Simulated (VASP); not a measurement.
Method: r2SCAN meta-GGA, VASP's PBE PAW potentials (set 64) (plane waves; VASP 6.6.1).

Input for VASP

### INCAR
```
LCHARG = F
ENCUT = 480
ISIF = 2   # forces and stress, cell fixed
LWAVE = F
SIGMA = 0.05
ISMEAR = 0
PREC = Accurate
LREAL = F
EDIFF = 1E-7   # SCF stop (eV)
NELM = 100
SYSTEM = Mg2Si
LASPH = T   # aspherical one-centre terms
METAGGA = R2SCAN
LMIXTAU = T
ALGO = Normal   # blocked Davidson
```

### KPOINTS
```
Automatic mesh
0
Gamma
6 6 6
0 0 0
```

POSCAR:
```
Mg2Si
1.0
  0.0000000000   3.1641760511   3.1641760511
  3.1641760511   0.0000000000   3.1641760511
  3.1641760511   3.1641760511   0.0000000000
Mg Si
2 1
Cart
  1.5820880256   1.5820880256   1.5820880256
  4.7462640767   4.7462640767   4.7462640767
  6.3283521022   6.3283521022   6.3283521022
```

POTCAR, in this order: Mg Si (PBE.64 set). Program: vasp_std.

What VASP printed:

### OSZICAR
```
       N       E                     dE             d eps       ncg     rms          rms(c)
DAV:   1    -0.383725694812E+01   -0.38373E+01   -0.27612E+03   256   0.698E+02
DAV:   2    -0.184323182778E+02   -0.14595E+02   -0.14445E+02   352   0.680E+01
DAV:   3    -0.187304060244E+02   -0.29809E+00   -0.29809E+00   312   0.110E+01
DAV:   4    -0.187322225121E+02   -0.18165E-02   -0.18165E-02   432   0.949E-01
DAV:   5    -0.187322236812E+02   -0.11690E-05   -0.11690E-05   328   0.233E-02    0.422E+00
DAV:   6    -0.177312501949E+02    0.10010E+01   -0.11003E+00   312   0.567E+00    0.290E+00
DAV:   7    -0.176378652025E+02    0.93385E-01   -0.64986E-01   320   0.366E+00    0.130E+00
DAV:   8    -0.176395328528E+02   -0.16677E-02   -0.23652E-01   256   0.294E+00    0.618E-01
DAV:   9    -0.176674557423E+02   -0.27923E-01   -0.48841E-02   272   0.152E+00    0.156E-01
DAV:  10    -0.176686791819E+02   -0.12234E-02   -0.40204E-03   280   0.549E-01    0.598E-02
DAV:  11    -0.176680284505E+02    0.65073E-03   -0.18075E-04   360   0.154E-01    0.450E-02
DAV:  12    -0.176691863817E+02   -0.11579E-02   -0.74094E-04   256   0.258E-01    0.125E-02
DAV:  13    -0.176692123637E+02   -0.25982E-04   -0.10617E-04   288   0.766E-02    0.793E-03
DAV:  14    -0.176692077706E+02    0.45931E-05   -0.73644E-06   280   0.323E-02    0.439E-03
DAV:  15    -0.176692144436E+02   -0.66730E-05   -0.73451E-06   304   0.341E-02    0.264E-03
DAV:  16    -0.176692147140E+02   -0.27043E-06   -0.66577E-07   368   0.983E-03    0.171E-03
DAV:  17    -0.176692161300E+02   -0.14160E-05   -0.10404E-06   272   0.109E-02    0.343E-04
DAV:  18    -0.176692153307E+02    0.79926E-06   -0.19625E-07   256   0.417E-03    0.185E-04
DAV:  19    -0.176692154927E+02   -0.16201E-06   -0.14504E-08   168   0.104E-03    0.175E-04
DAV:  20    -0.176692154606E+02    0.32188E-07   -0.92278E-10   152   0.303E-04
   1 F= -.17669215E+02 E0= -.17669215E+02  d E =-.465676E-11
```

### OUTCAR
```
------------------------ aborting loop because EDIFF is reached ----------------------------------------
  FORCE on cell =-STRESS in cart. coord.  units (eV):
  Direction    XX          YY          ZZ          XY          YZ          ZX
  --------------------------------------------------------------------------------------
  Total       -0.0085381     -0.0085381     -0.0085381     -0.0000000      0.0000000      0.0000000
  in kB       -0.2159029     -0.2159029     -0.2159029     -0.0000000      0.0000000      0.0000000
  external PRESSURE =      -0.2159029 kB  Pullay stress =       0.0000000 kB
  volume of cell :       63.36
      direct lattice vectors                 reciprocal lattice vectors
     0.000000000  3.164176051  3.164176051    -0.158019020  0.158019020  0.158019020
     3.164176051  0.000000000  3.164176051     0.158019020 -0.158019020  0.158019020
     3.164176051  3.164176051  0.000000000     0.158019020  0.158019020 -0.158019020
 POSITION                                       TOTAL-FORCE (eV/Angst)
 -----------------------------------------------------------------------------------
      1.58209      1.58209      1.58209        -0.000000      0.000000     -0.000000
      4.74626      4.74626      4.74626         0.000000      0.000000      0.000000
      0.00000      0.00000      0.00000         0.000000     -0.000000      0.000000
 -----------------------------------------------------------------------------------
    total drift:                                0.000000     -0.000000      0.000000
  FREE ENERGIE OF THE ION-ELECTRON SYSTEM (eV)
  ---------------------------------------------------
  free  energy   TOTEN  =       -17.6692154606 eV

  energy  without entropy=      -17.6692154606  energy(sigma->0) =      -17.66921546
```
(Selected blocks of OUTCAR.)

The compound is Mg2Si in the antifluorite structure. It was relaxed first.
